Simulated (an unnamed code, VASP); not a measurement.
# GaP in two plane-wave programs

Aim: how closely do two programs agree when they are given the same cell, functional and k mesh? The cell is generated by rule, not measured, and may not be a known phase. Of the first pair: The structure shown is the start of the unnamed-code relaxation below; VASP solves that cell, so the two are compared at the walk's first step.

Method: plane waves, with VASP 6.6.1 beside it; r2SCAN, in the unnamed code.

## (1) Starting point

It takes space group R3m (No. 160, trigonal). The conventional cell has a = 4.133 Å, b = 4.133 Å, c = 9.138 Å, α = 90.00°, β = 90.00°, γ = 120.00°. Nearest to Ga lie 4 P at 2.28 to 2.50 Å. P has 4 Ga at 2.28 to 2.50 Å nearest. Farther neighbours are not listed.

## (2) the unnamed code: relaxation, r2SCAN

The unnamed code runs on its default PAW (the set named soft_2) files.

The two programs are compared at the cell with which this relaxation starts, whose forces are those of its first step.

Contents of input.yaml:

```yaml
crystal:
  lattice:
    - [4.133, 0.0, 0.0]
    - [-2.0665, 3.5792829938, 0.0]
    - [0.0, 0.0, 9.1375011397]
  atoms:
    - { symbol: Ga, position: [0.0, 0.0, 0.0] }
    - { symbol: P, position: [0.0, 0.0, 0.25] }
    - { symbol: Ga, position: [0.3333333333, 0.6666666667, 0.3333333333] }
    - { symbol: P, position: [0.3333333333, 0.6666666667, 0.5833333333] }
    - { symbol: Ga, position: [0.6666666667, 0.3333333333, 0.6666666667] }
    - { symbol: P, position: [0.6666666667, 0.3333333333, 0.9166666667] }
kpoints:
  mp_grid: { grid: [6, 6, 4] }
scf:
  occupations: { method: fixed }
  max_iter: 120
hamiltonian:
  xc: r2scan
output: {}
relax:
  f_tol: 0.01
  max_steps: 40
  cell: { fix: [a, b, angles] }
```

The run is started by

```sh
> dft run input.yaml --threads 4 --pin off --max-ram 10240MiB --backend cpu --events-out ev --progress --plain --runs-dir out
```

Numbers of over 12 decimals in the logs are rounded to 6 here.

What it wrote:

```text
Engine: dft, aarch64-unknown-linux-gnu
Pseudopotentials: kind: paw
Pseudopotential: Ga, paw, valence charge 13, recommended cutoff 500 eV (meta_gga), Ga.paw
Pseudopotential: P, paw, valence charge 5, recommended cutoff 500 eV (meta_gga), P.paw
Functional definition: r2SCAN
  parameter k0 = 0.174
  parameter k1 = 0.065
  parameter a1 = 4.9479
  exchange = r2scan_x(k0 = k0, k1 = k1, a1 = a1)
  correlation = r2scan_c
Crystal: 6 atoms, lattice volume = 135.173 Å³
Basis set: ecut = 500 eV, 3423 PW (Γ), exchange–correlation on 128×128×288 points (64 copies of the dense FFT grid, shifted against one another)
Bands: 33, of which v1, the nominal top of the filled ones, is band 27 counted from 1 (26 counted from 0)
Symmetry: 18 space group operations
Space group: R3m (ITA 160), of the structure as read, at distance tolerance 5.1e-5 Å
k-points: 24 of 144 (time reversal used)
Non-local potential: Ga, projectors of the file, l = 0: 2, l = 1: 2, l = 2: 3, l = 3: 1
Non-local potential: P, projectors of the file, l = 0: 2, l = 1: 2, l = 2: 2
PAW form: soft (Blöchl's): semilocal exchange-correlation on the pseudo side does not see the compensation charge
PAW frozen core: Ga, regenerated for the run's functional (the file was generated under x = pbe(κ = 0.804, μ = 0.219515), c = pbe(β = 0.066725))
PAW frozen core: P, regenerated for the run's functional (the file was generated under x = pbe(κ = 0.804, μ = 0.219515), c = pbe(β = 0.066725))
PAW one-centre angular grid: Ga, 590 points (default); XC on 160 Gauss nodes
PAW one-centre angular grid: P, 302 points (default); XC on 160 Gauss nodes
Initial density: superposition of atomic densities (neutral atoms: chi_scale 0, normalization atom), corrected by the library's trained network
Initial wavefunctions: pseudopotential atomic-orbital guess
Functional: x = r2scan, c = r2scan; τ floored in thin density (d = 2e-4 eV/Å³)
SCF iter   1: F=—  HF=-13650.653281 eV  |F-HF|=—  |Δ(HF+E_count)|=         —  Δρ=8.48e-3  dr2=5.19e-2  dr2_τ=1.60e-2  ethr=1.77e-3  ⟨swp⟩=5.1  Hψ=2957  notcnv=0  defer=71
preconditioner: auto → Resta (q_TF=auto, 2.341 Å⁻¹)  ε∞=3.7  [insulator: Δε(μ)=0.886 eV  Ē_g=14.303 eV  n_scr=36 (ndim 8)  ℏωp=23.5 eV  f_vac=0.026  ε∞_Penn≈3.7]
SCF iter   2: F=—  HF=-13650.667249 eV  |F-HF|=—  |Δ(HF+E_count)|=   1.40e-2  Δρ=2.21e-3  dr2=4.76e-3  dr2_τ=2.33e-4  ethr=9.61e-5  ⟨swp⟩=2.8  Hψ=1719  notcnv=0  defer=87
SCF iter   3: F=—  HF=-13650.665946 eV  |F-HF|=—  |Δ(HF+E_count)|=   1.30e-3  Δρ=1.96e-3  dr2=2.53e-3  dr2_τ=2.54e-5  ethr=8.82e-6  ⟨swp⟩=2.3  Hψ=1469  notcnv=0  defer=65
automatic band count: iteration 3 solves 32 bands in place of 33: the levels show a gap, and the empty bands left out lie too high to hold charge; the band table lists the bands solved (type scf.n_extra_bands for more)
SCF iter   4: F=—  HF=-13650.666238 eV  |F-HF|=—  |Δ(HF+E_count)|=   2.92e-4  Δρ=2.91e-4  dr2=1.01e-4  dr2_τ=2.04e-6  ethr=4.69e-6  ⟨swp⟩=2.0  Hψ=810  notcnv=0  defer=65
SCF iter   5: F=—  HF=-13650.666267 eV  |F-HF|=—  |Δ(HF+E_count)|=   2.98e-5  Δρ=6.71e-5  dr2=7.60e-6  dr2_τ=3.16e-7  ethr=1.88e-7  ⟨swp⟩=2.0  Hψ=1036  notcnv=0  defer=53
SCF iter   6: F=—  HF=-13650.666331 eV  |F-HF|=—  |Δ(HF+E_count)|=   6.34e-5  Δρ=9.82e-6  dr2=2.20e-7  dr2_τ=1.45e-8  ethr=1.41e-8  ⟨swp⟩=3.0  Hψ=1403  notcnv=0  defer=49
SCF iter   7: F=-13650.666331 eV  HF=-13650.666331 eV  |F-HF|=4.19e-9  |Δ(HF+E_count)|=   4.56e-8  Δρ=2.75e-6  dr2=1.09e-8  dr2_τ=1.30e-10  ethr=1.85e-10  ⟨swp⟩=5.0  Hψ=2944  notcnv=0
SCF 1 converged in 7 iterations: F = -13650.666331 eV  dr2 = 1.09e-8
  greatest PAW one-centre occupation: 0.994 electrons in one spin orbital (limit 2), on the Ga atom at site 4 (counted from 0), in its partial waves of l = 2
relax step   1: F+E_penalty+E_count = -13650.66633097 eV  Δ(F+E_penalty+E_count) = +0.000e0 eV  max|allowed force component| = 7.774e-1 eV/Å  Δτ_max = 0.0000 Å  P = -6.136 GPa  Ω = 135.173 Å³  fix = [a, b, alpha, beta, gamma]  reactions: a -11.262, b -11.262 GPa  (7 SCF iters, dr2 threshold 1.00e-7 eV, accepted)
[...]
relax step   2: F+E_penalty+E_count = -13650.73224666 eV  Δ(F+E_penalty+E_count) = -6.592e-2 eV  max|allowed force component| = 2.239e-1 eV/Å  Δτ_max = 0.0275 Å  P = -6.407 GPa  Ω = 134.423 Å³  energy of the carried Pulay correction = +1.781e-4 eV  fix = [a, b, alpha, beta, gamma]  reactions: a -10.916, b -10.916 GPa  (6 SCF iters, dr2 threshold 6.00e-7 eV, accepted)
[...]
relax step   3: F+E_penalty+E_count = -13650.74685981 eV  Δ(F+E_penalty+E_count) = -1.461e-2 eV  max|allowed force component| = 2.201e-2 eV/Å  Δτ_max = 0.0023 Å  P = -7.374 GPa  Ω = 136.211 Å³  energy of the carried Pulay correction = -2.453e-4 eV  fix = [a, b, alpha, beta, gamma]  reactions: a -10.985, b -10.985 GPa  (6 SCF iters, dr2 threshold 6.00e-7 eV, accepted)
[...]
relax step   4: F+E_penalty+E_count = -13650.74715221 eV  Δ(F+E_penalty+E_count) = -2.924e-4 eV  max|allowed force component| = 6.204e-4 eV/Å  Δτ_max = 0.0020 Å  P = -7.303 GPa  Ω = 135.994 Å³  energy of the carried Pulay correction = -1.941e-4 eV  fix = [a, b, alpha, beta, gamma]  reactions: a -10.952, b -10.952 GPa  (6 SCF iters, dr2 threshold 5.68e-8 eV, accepted)
[...]
relax step   5: F+E_penalty+E_count = -13650.74735097 eV  Δ(F+E_penalty+E_count) = -1.988e-4 eV  max|allowed force component| = 6.081e-4 eV/Å  Δτ_max = 0.0000 Å  P = -7.302 GPa  Ω = 135.994 Å³  fix = [a, b, alpha, beta, gamma]  reactions: a -10.951, b -10.951 GPa  stress off target by 3.11e-3 GPa on what of the cell is left free  SCF on the basis re-selected at this cell (its energy is not comparable with the rows above)  (5 SCF iters)
basis re-selected at this cell: Δ(F+E_penalty+E_count) = -1.988e-4 eV, ΔP = +0.001 GPa vs the last step (what re-selecting the basis moved, of the pressure what is left beyond the Pulay correction that the steps carried, after the strain that the cell walked since its last selection, with what the two solves' SCF thresholds leave and, on support functions, any second-order correction that the steps lacked; it is no m [...]
SCF converged after 5 iterations
Free energy (F): -13650.747351 eV
Harris-Foulkes:  -13650.747351 eV  (|F-HF|=4.91e-11)
Internal energy: -13650.747351 eV  (E = F + TS)
E sigma→0 (E₀):  -13650.747351 eV
Fermi energy:    5.766732 eV
--- Per-component energies (eV) ---
  E_band       = -263.044588
  E_kinetic    = 546.356661
  E_local      = -6835.120487  (includes V_loc(G=0)·N_el)
  E_nonlocal   = 1381.445199
  E_hartree    = 3148.206412
  E_xc         = -357.457698
  E_vxc        = -366.841382  (∫ρ·V_xc dr)
  E_paw        = -7741.476545  (= ΣΔE_a)
  E_vpaw       = -1303.109614  (= ΣTr[D̂ρ^β])
  E_aug_tail   = -0.000131  (compensation charges beyond the density's cutoff)
  E_vtau       = 17.811769  (kinetic-family band-sum trace: ∫τ·v_τ [+ j·A + Jᵃ·Aᵃ] dr)
  E_ewald      = -3790.469026
  E_core_change = -2.231736  (= ΣΔE_core)
  E_smearing   = -0.000000  (= −TS)
  E_closure    = 0.000000  (closes the sum)
  Σ components = -13650.747351   (vs F -13650.747351, Δ=0.00e0)
--- Forces (eV/Å), atoms counted from 1 ---
  atom   1  Ga    -0.00000000    -0.00000000    -0.00060731
  atom   2  P     -0.00000000     0.00000000     0.00060890
  atom   3  Ga     0.00000000    -0.00000000    -0.00060731
  atom   4  P     -0.00000000     0.00000000     0.00060890
  atom   5  Ga    -0.00000000    -0.00000000    -0.00060731
  atom   6  P     -0.00000000     0.00000000     0.00060890
  max |Σ_I F_I| component: 4.75e-6 eV/Å
--- Stress (GPa, compression-positive) ---
      -10.951322      -0.000000       0.000000
       -0.000000     -10.951322       0.000000
        0.000000       0.000000      -0.003110
  P = ⅓ Tr σ = -7.3019 GPa (-73.019 kbar)
--- Relaxed structure (4 steps of the walk, 4 accepted, 1 SCFs on fresh bases) ---
  F+E_penalty+E_count = -13650.74735097 eV   max|allowed force component| = 6.081e-4 eV/Å   (the final SCF, on the basis selected at the relaxed cell)
  cell:  # Å, volume = 135.9938 Å³
    - [4.133000, 0, 0]
    - [-2.066500, 3.579283, 0]
    - [0, 0, 9.193011]
  atoms:
    - { symbol: Ga, position: [-2.8489953695246725e-19, 0, -0.0034821] }
    - { symbol: P, position: [2.848995369524672e-19, 0, 0.253482] }
    - { symbol: Ga, position: [0.333333, 0.666667, 0.329851] }
    - { symbol: P, position: [0.333333, 0.666667, 0.586815] }
    - { symbol: Ga, position: [0.666667, 0.333333, 0.663185] }
    - { symbol: P, position: [0.666667, 0.333333, 0.920149] }
```

Elapsed: 18 s, on 4 threads of Arm Neoverse V2, shared host; peak memory 0.69 GiB.

The column dr2 measures how far the density is from self-consistency, as an energy; F and HF (Harris–Foulkes) agree once it is small.

## (3) VASP: single point, r2SCAN, start cell, pair 1

The same cell, functional and mesh now go to VASP, with its own data sets.

Lines of VASP's logs that name or quote its potential files are left out.

Contents of INCAR:

```
SYSTEM = GaP
PREC = Accurate
ENCUT = 440
EDIFF = 1E-06
NELM = 120
ISMEAR = 0
SIGMA = 0.01
LREAL = .FALSE.
ALGO = Normal
METAGGA = R2SCAN
LASPH = .TRUE.
NBANDS = 33
LORBIT = 11
LWAVE = .FALSE.
LCHARG = .FALSE.
ISIF = 2
GGA_COMPAT = .FALSE.
EFERMI = MIDGAP
LMIXTAU = .TRUE.
KPAR = 2
```

Contents of POSCAR:

```
GaP
1.0
    4.1330000000      0.0000000000      0.0000000000
   -2.0665000000      3.5792830000      0.0000000000
    0.0000000000      0.0000000000      9.1375010000
Ga P
3 3
Direct
    0.0000000000      0.0000000000      0.0000000000
    0.3333333799      0.6666667598      0.3333333698
    0.6666666201      0.3333332402      0.6666666302
    0.0000000000      0.0000000000      0.2499999726
    0.3333333799      0.6666667598      0.5833333425
    0.6666666201      0.3333332402      0.9166667123
```

Contents of KPOINTS:

```
Automatic mesh
0
Gamma
6 6 4
0 0 0
```

The projector-augmented-wave data sets are Ga_d and P (PBE family, release 64).

The run is started by

```sh
> mpirun -np 2 vasp_std
```

What it wrote:

```text
[banner, memory and clock lines left out]
running    2 mpi-ranks, on    1 nodes
 distrk:  each k-point on    1 cores,    2 groups
 distr:  one band on    1 cores,    1 groups

 POSCAR found type information on POSCAR GaP
 POSCAR found :  2 types and       6 ions
|                                                                             |
|               ----> ADVICE to this user running VASP <----                  |
|                                                                             |
|     You enforced a specific xc type in the INCAR file but a different       |
|     [... a line on the potential file left out ...]
|     I HOPE YOU KNOW WHAT YOU ARE DOING!                                     |
|                                                                             |

 LDA part: xc-table for (None), standard interpolation
 POSCAR, INCAR and KPOINTS ok, starting setup
 FFT: planning ... GRIDC
 FFT: planning ... GRID_SOFT
 FFT: planning ... GRID
 WAVECAR not read
 entering main loop
       N       E                     dE             d eps       ncg     rms          rms(c)
DAV:   1     0.347121658907E+03    0.34712E+03   -0.24301E+04  1664   0.214E+03
DAV:   2    -0.176296297011E+02   -0.36475E+03   -0.35608E+03  1720   0.505E+02
DAV:   3    -0.682960203039E+02   -0.50666E+02   -0.49952E+02  1912   0.147E+02
DAV:   4    -0.705310220713E+02   -0.22350E+01   -0.22284E+01  1983   0.324E+01
DAV:   5    -0.705814241834E+02   -0.50402E-01   -0.50352E-01  2180   0.459E+00    0.768E+00
DAV:   6    -0.673390381830E+02    0.32424E+01   -0.21434E+00  2161   0.188E+01    0.488E+00
DAV:   7    -0.621979998261E+02    0.51410E+01   -0.10454E+00  1680   0.607E+00    0.211E+00
DAV:   8    -0.636158734168E+02   -0.14179E+01   -0.13237E+00  1690   0.605E+00    0.711E-01
DAV:   9    -0.635941662248E+02    0.21707E-01   -0.16186E-01  1782   0.311E+00    0.555E-01
DAV:  10    -0.635388259406E+02    0.55340E-01   -0.73636E-02  1682   0.195E+00    0.387E-01
DAV:  11    -0.635948892257E+02   -0.56063E-01   -0.77319E-02  1641   0.194E+00    0.790E-02
DAV:  12    -0.635951342852E+02   -0.24506E-03   -0.90513E-03  1850   0.811E-01    0.124E-01
DAV:  13    -0.635914741273E+02    0.36602E-02   -0.17935E-03  1812   0.255E-01    0.935E-02
DAV:  14    -0.635922969434E+02   -0.82282E-03   -0.10376E-03  1679   0.225E-01    0.273E-02
[...]
DAV:  19    -0.635982132001E+02   -0.20204E-04   -0.87519E-05  1877   0.467E-02    0.488E-02
DAV:  20    -0.635982197385E+02   -0.65384E-05   -0.11099E-05  1698   0.227E-02    0.580E-02
DAV:  21    -0.635982480357E+02   -0.28297E-04   -0.20265E-05  1605   0.292E-02    0.751E-02
DAV:  22    -0.635982400916E+02    0.79440E-05   -0.22966E-05  1715   0.248E-02    0.504E-02
DAV:  23    -0.635982353691E+02    0.47225E-05   -0.88025E-06  1538   0.164E-02    0.290E-02
DAV:  24    -0.635982326127E+02    0.27565E-05   -0.21496E-06  1492   0.697E-03    0.190E-02
DAV:  25    -0.635982311194E+02    0.14933E-05   -0.30229E-06  1383   0.759E-03    0.806E-03
DAV:  26    -0.635982304782E+02    0.64120E-06   -0.10559E-06   877   0.500E-03
   1 F= -.63598230E+02 E0= -.63598230E+02  d E =0.000000E+00
```

Hardware: 2 MPI ranks of Intel Xeon Platinum 8175M at 2.50GHz (Skylake/Cascade Lake), shared host.

(Part 1 of 2 ends here.)

[Lines on the potential files, build, host, timing and source positions are cut from VASP's logs without a mark.]

[Logs are printed without paths, hosts, clocks, repeated set-up lines and the standing remarks that a program may print on its own settings, such as how far it seeks lower states.]

[Hosts, paths, dates, database ids (printed as entryN), source tags and the programs' standing remarks are cut or masked in the printed files.]

[VASP runs that did not converge can be left out without a line of their own.]
